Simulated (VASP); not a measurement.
# AsRu (F-43m) in VASP: single point with PBE+U

Aim: the single point of AsRu with PBE+U.

All numbers are computed with VASP 6.6.1; they aren't measurements. Logs are shortened: lines on timing, memory, paths and dates and some standing lists are left out, and cuts for length are marked.

## 1. The cell of the first run

The structure is cubic, space group F-43m (No. 216). The conventional cell has a = 5.628 Å, b = 5.628 Å, c = 5.628 Å, α = 90.00°, β = 90.00°, γ = 90.00°. Ru (site symmetry -43m) has 4 As at 2.44 Å within 3.2 Å. As (site symmetry -43m) has 4 Ru at 2.44 Å within 3.2 Å.

## 2. Single point, PBE+U, collinear spin, ferromagnetic start

POSCAR

```
AsRu
1.0
    0.0000000000      2.8139285300      2.8139285300
    2.8139285300      0.0000000000      2.8139285300
    2.8139285300      2.8139285300      0.0000000000
Ru As
1 1
Direct
    0.0000000000      0.0000000000      0.0000000000
    0.2500000000      0.2500000000      0.2500000000
```

INCAR.step1

```
SYSTEM = AsRu
PREC = Accurate
ENCUT = 400
EDIFF = 1E-6
ISMEAR = 0
SIGMA = 0.0949
LREAL = .False.
LASPH = .True.
NELM = 200
ALGO = Normal
ISIF = 2
LWAVE = .False.
LCHARG = .True.
ISPIN = 2
MAGMOM = -0.23 0
LMAXMIX = 4
LDAU = .True.
LDAUTYPE = 2
LDAUL = 2 -1
LDAUU = 3.81 0
LDAUJ = 0 0
LDAUPRINT = 1
GGA = PE
NBANDS = 20
GGA_COMPAT = .False.
NEDOS = 2001
LORBIT = 11
```

KPOINTS.step1

```
Automatic mesh
0
Gamma
  7 7 7
  0 0 0
```

INCAR.step2

```
SYSTEM = AsRu
PREC = Accurate
ENCUT = 400
EDIFF = 1E-6
ISMEAR = -5
SIGMA = 0.0949
LREAL = .False.
LASPH = .True.
NELM = 200
ALGO = Normal
ISIF = 2
LWAVE = .False.
LCHARG = .False.
ISPIN = 2
MAGMOM = -0.23 0
LORBIT = 11
LMAXMIX = 4
LDAU = .True.
LDAUTYPE = 2
LDAUL = 2 -1
LDAUU = 3.81 0
LDAUJ = 0 0
LDAUPRINT = 1
GGA = PE
NBANDS = 20
NEDOS = 1001
ICHARG = 11
GGA_COMPAT = .False.
```

KPOINTS.step2

```
Automatic mesh
0
Gamma
  11 11 11
  0 0 0
```

Potentials or basis: VASP PAW PBE potentials, release 64 (Ru_pv, As).

On the command line:

```bash
$ cat potpaw_PBE.64/Ru_pv/POTCAR potpaw_PBE.64/As/POTCAR > POTCAR
$ cp INCAR.step1 INCAR
$ cp KPOINTS.step1 KPOINTS
$ mpirun -np 1 vasp_std > vasp.out
$ cp INCAR.step2 INCAR
$ cp KPOINTS.step2 KPOINTS
$ mpirun -np 1 vasp_std > vasp.out
```

OUTCAR:

```text
SYSTEM = AsRu
   PREC = Accurate
   ENCUT = 400
   EDIFF = 1E-6
   ISMEAR = -5
   LREAL = .False.
   LASPH = .True.
   NELM = 200
   ISIF = 2
   ISPIN = 2
   LORBIT = 11
   GGA = PE
   ICHARG = 11

 ion  position               nearest neighbor table
   1  0.000  0.000  0.000-   2 2.44   2 2.44   2 2.44   2 2.44
   2  0.250  0.250  0.250-   1 2.44   1 2.44   1 2.44   1 2.44

  LATTYP: Found a face centered cubic cell.
 ALAT       =     5.6278570600

  Lattice vectors:

 A1 = (   0.0000000000,   2.8139285300,   2.8139285300)
 A2 = (   2.8139285300,   0.0000000000,   2.8139285300)
 A3 = (   2.8139285300,   2.8139285300,   0.0000000000)

Analysis of symmetry for initial positions (statically):
=====================================================================
 Subroutine PRICEL returns:
 Original cell was already a primitive cell.

 Routine SETGRP: Setting up the symmetry group for a
 face centered cubic supercell.

 Subroutine GETGRP returns: Found 24 space group operations
 (whereof 24 operations were pure point group operations)
 out of a pool of 48 trial point group operations.

The static configuration has the point symmetry T_d .

Analysis of symmetry for dynamics (positions and initial velocities):
=====================================================================
 Subroutine PRICEL returns:
 Original cell was already a primitive cell.

 Routine SETGRP: Setting up the symmetry group for a
 face centered cubic supercell.

 Subroutine GETGRP returns: Found 24 space group operations
 (whereof 24 operations were pure point group operations)
 out of a pool of 48 trial point group operations.

The dynamic configuration has the point symmetry T_d .

Analysis of structural, dynamic, and magnetic symmetry:
=====================================================================
 Subroutine PRICEL returns:
 Original cell was already a primitive cell.
[... 175 lines left out ...]
  o =  0.5332  v =  0.0000 -0.7940 -0.0000 -0.6080  0.0000  0.0000  0.0000  0.0000  0.0000  0.0000      0.0000  0.0000  0.0000  0.0000  0.0000  0.0000  0.0000  0.0000  0.0000  0.0000
  o =  0.5332  v =  0.0000  0.6080 -0.0000 -0.7940 -0.0000  0.0000  0.0000  0.0000  0.0000  0.0000      0.0000  0.0000  0.0000  0.0000  0.0000  0.0000  0.0000  0.0000  0.0000  0.0000
  o =  0.5335  v =  0.0000  0.0000  0.0000  0.0000  0.0000  1.0000  0.0000  0.0000  0.0000  0.0000      0.0000  0.0000  0.0000  0.0000  0.0000  0.0000  0.0000  0.0000  0.0000  0.0000
  o =  0.5335  v =  0.0000  0.0000  0.0000  0.0000  0.0000  0.0000 -0.8541  0.0000 -0.5202  0.0000      0.0000  0.0000  0.0000  0.0000  0.0000  0.0000  0.0000  0.0000  0.0000  0.0000
  o =  0.5335  v =  0.0000  0.0000  0.0000  0.0000  0.0000  0.0000 -0.5202 -0.0000  0.8541  0.0000      0.0000  0.0000  0.0000  0.0000  0.0000  0.0000  0.0000  0.0000  0.0000  0.0000
  o =  0.7684  v =  0.0000  0.0000  0.0000  0.0000  0.0000  0.0000 -0.0000 -1.0000 -0.0000  0.0000      0.0000  0.0000  0.0000  0.0000  0.0000  0.0000  0.0000  0.0000  0.0000  0.0000
  o =  0.7684  v =  0.0000  0.0000  0.0000  0.0000  0.0000  0.0000  0.0000  0.0000  0.0000  1.0000      0.0000  0.0000  0.0000  0.0000  0.0000  0.0000  0.0000  0.0000  0.0000  0.0000
  o =  0.7685  v =  0.0000 -0.0000 -1.0000  0.0000  0.0000  0.0000  0.0000  0.0000  0.0000  0.0000      0.0000  0.0000  0.0000  0.0000  0.0000  0.0000  0.0000  0.0000  0.0000  0.0000
  o =  0.7685  v =  0.0000  0.0000  0.0000 -0.0000  1.0000  0.0000  0.0000  0.0000  0.0000  0.0000      0.0000  0.0000  0.0000  0.0000  0.0000  0.0000  0.0000  0.0000  0.0000  0.0000

 number of electron      18.9999996 magnetization      -0.0005062

 Free energy of the ion-electron system (eV)
  ---------------------------------------------------
  ext. energy  EPLUGINS =         0.00000000
  ---------------------------------------------------
  free energy    TOTEN  =        -9.20718949 eV

  energy without entropy =       -9.20718949  energy(sigma->0) =       -9.20718949

 E-fermi :   4.8995     XC(G=0): -10.1763

 val. band max:        4.9181455286   @ k =  -0.4545   0.3636   0.1818
 cond. band min:       4.9497434750   @ k =  -0.2727   0.2727   0.0909
 fundamental gap:      0.0315979463
 Fermi energy:         4.8995431531

 spin component 1

 k-point     1 :       0.0000    0.0000    0.0000
  band No.  band energies     occupation
      1     -36.8329      1.00000
      2     -36.8329      1.00000
      3     -36.8329      1.00000
      4      -6.6992      1.00000
      5       1.4066      1.00000
      6       1.4066      1.00000
[... 1097 lines left out ...]
     19      19.3202      0.00000
     20      19.7013      0.00000

 [... further k-points ...]

------------------------ aborting loop because EDIFF is reached ----------------------------------------

  FORCE on cell =-STRESS in cart. coord.  units (eV):
  Direction    XX          YY          ZZ          XY          YZ          ZX
  --------------------------------------------------------------------------------------
  -------------------------------------------------------------------------------------
  Total       -2.4623349     -2.4623349     -2.4623349     -0.0000000     -0.0000000      0.0000000
  in kB      -88.5296032    -88.5296032    -88.5296032     -0.0000000     -0.0000000      0.0000000
  external PRESSURE =     -88.5296032 kB  Pullay stress =       0.0000000 kB

 VOLUME and BASIS-vectors are now :
 -----------------------------------------------------------------------------
  energy-cutoff  :      400.00
  volume of cell :       44.56
      direct lattice vectors                 reciprocal lattice vectors
     0.000000000  2.813928530  2.813928530    -0.177687526  0.177687526  0.177687526
     2.813928530  0.000000000  2.813928530     0.177687526 -0.177687526  0.177687526
     2.813928530  2.813928530  0.000000000     0.177687526  0.177687526 -0.177687526

 POSITION                                       TOTAL-FORCE (eV/Angst)
 -----------------------------------------------------------------------------------
      0.00000      0.00000      0.00000         0.000000      0.000000      0.000000
      1.40696      1.40696      1.40696        -0.000000     -0.000000     -0.000000
 -----------------------------------------------------------------------------------
    total drift:                               -0.000000     -0.000000     -0.000000

  FREE ENERGIE OF THE ION-ELECTRON SYSTEM (eV)
  ---------------------------------------------------
  free  energy   TOTEN  =        -9.2071894931 eV

  energy  without entropy=       -9.2071894931  energy(sigma->0) =       -9.20718949

 total charge

# of ion       s       p       d       tot
------------------------------------------
    1        0.323   6.137   6.220  12.681
    2        1.215   1.483   0.084   2.782
--------------------------------------------------
tot          1.538   7.621   6.304  15.463

 magnetization (x)

# of ion       s       p       d       tot
------------------------------------------
    1       -0.000   0.000  -0.001  -0.001
    2        0.000   0.000  -0.000   0.000
--------------------------------------------------
tot         -0.000   0.000  -0.001  -0.001
```

OUTCAR.step1:

```text
SYSTEM = AsRu
   PREC = Accurate
   ENCUT = 400
   EDIFF = 1E-6
   ISMEAR = 0
   LREAL = .False.
   LASPH = .True.
   NELM = 200
   ISIF = 2
   ISPIN = 2
   GGA = PE
   LORBIT = 11

[... 1197 lines left out ...]

 total charge

# of ion       s       p       d       tot
------------------------------------------
    1        0.323   6.138   6.221  12.681
    2        1.215   1.483   0.084   2.782
--------------------------------------------------
tot          1.537   7.620   6.305  15.463

 magnetization (x)

# of ion       s       p       d       tot
------------------------------------------
    1       -0.000   0.000  -0.002  -0.002
    2        0.000   0.001  -0.000   0.001
--------------------------------------------------
tot         -0.000   0.001  -0.002  -0.001
```

It used 78 s of CPU time on 1 thread of Intel Xeon 8481C, on a shared host.

Results:

* Net moment: 0.00 μB per cell
* Valence electrons inside the program's atomic spheres: Ru 12.68; As 2.78

Levels at points of the mesh, in eV from the Fermi level:
Spin up:
| k point | band 6 | band 7 | band 8 | band 9 | band 10 | band 11 | band 12 | band 13 |
| --- | --- | --- | --- | --- | --- | --- | --- | --- |
| (0.00, 0.00, 0.00) | -3.49 | -3.49 | -1.70 | -1.70 | 3.62 | 5.02 | 5.02 | 5.02 |
Spin down:
| k point | band 6 | band 7 | band 8 | band 9 | band 10 | band 11 | band 12 | band 13 |
| --- | --- | --- | --- | --- | --- | --- | --- | --- |
| (0.00, 0.00, 0.00) | -3.49 | -3.49 | -1.70 | -1.70 | 3.62 | 5.01 | 5.01 | 5.01 |

Eigenvalues of the final occupation matrices:
| site | spin | trace | eigenvalues |
| --- | --- | --- | --- |
| site 1 d | 1 | 3.14 | 0.53 0.53 0.53 0.77 0.77 |
| site 1 d | 2 | 3.14 | 0.53 0.53 0.53 0.77 0.77 |

Caveat: an empty level that is flat over the whole mesh can mark a ghost state of the potentials, or a narrow d or f band; the U is typed as a test and isn't derived for this compound. The state reached can hang on the start; a lower one may exist.
